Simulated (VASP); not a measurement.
VASP runs on CdTe share one base input (LDA (Ceperley-Alder, Perdew-Zunger), plane waves, VASP's LDA PAW potentials (set 64)) and change the settings named in each case.

File KPOINTS:
```
Automatic mesh
0
Gamma
3 2 1
0 0 0
```

POSCAR:
```
CdTe
1
    6.4880850000     0.0000000000     0.0000000000
    0.0000000000     9.1755380000     0.0000000000
    0.0000000000     0.0000000000    22.9624000000
Cd Te
8 8
Direct
  0.0000000000   0.6250000000   0.4494650000
  0.5000000000   0.3750000000   0.3483960000
  0.5000000000   0.8750000000   0.3483960000
  0.0000000000   0.1250000000   0.4494650000
  0.0000000000   0.1250000000   0.6516040000
  0.5000000000   0.8750000000   0.5505350000
  0.5000000000   0.3750000000   0.5505350000
  0.0000000000   0.6250000000   0.6516040000
  0.2500000000   0.6250000000   0.3483960000
  0.7500000000   0.8750000000   0.4494650000
  0.7500000000   0.3750000000   0.4494650000
  0.2500000000   0.1250000000   0.3483960000
  0.2500000000   0.1250000000   0.5505350000
  0.7500000000   0.3750000000   0.6516040000
  0.7500000000   0.8750000000   0.6516040000
  0.2500000000   0.6250000000   0.5505350000
```

INCAR:
```
! general
SYSTEM  = CdTe
PREC    = Accurate
ENCUT   = 300   ! plane-wave cut-off (eV)
LREAL   = Auto
LASPH   = .TRUE.   ! aspherical one-centre terms

! electronic loop
EDIFF   = 1E-6
NELM    = 100
ALGO    = Normal
LMAXMIX = 4

! smearing
ISMEAR  = 0   ! Gaussian
SIGMA   = 0.1   ! width (eV)

! ions
ISIF    = 2

! output
LWAVE   = .FALSE.
LCHARG  = .FALSE.
```

POTCAR, in this order: Cd Te (LDA.64 set). Program: vasp_std.

| change | E(σ→0) (eV/atom) | gap on the mesh (eV) |
|---|---|---|
| base run | -2.7344 | 0.76 |
| NEDOS = 601 | -2.7344 | 0.76 |
| NEDOS = 601, KPOINTS 5×3×1 Γ-centred mesh | -2.7405 | 0.76 |
| NEDOS = 601, KPOINTS 6×4×1 Γ-centred mesh | -2.7412 | 0.77 |
 Energies of different potentials or functionals have different zeros.  The cell holds a wide vacuum, so values per volume refer to the whole cell.

The cell is a thin slab of zinc-blende CdTe with vacuum, slightly compressed in the plane relative to its layer spacing, cut along a non-polar face with as many Cd as Te atoms in each layer. Its surfaces are left as cut, without relaxation, so the gap is that of this strained slab and not of bulk CdTe.
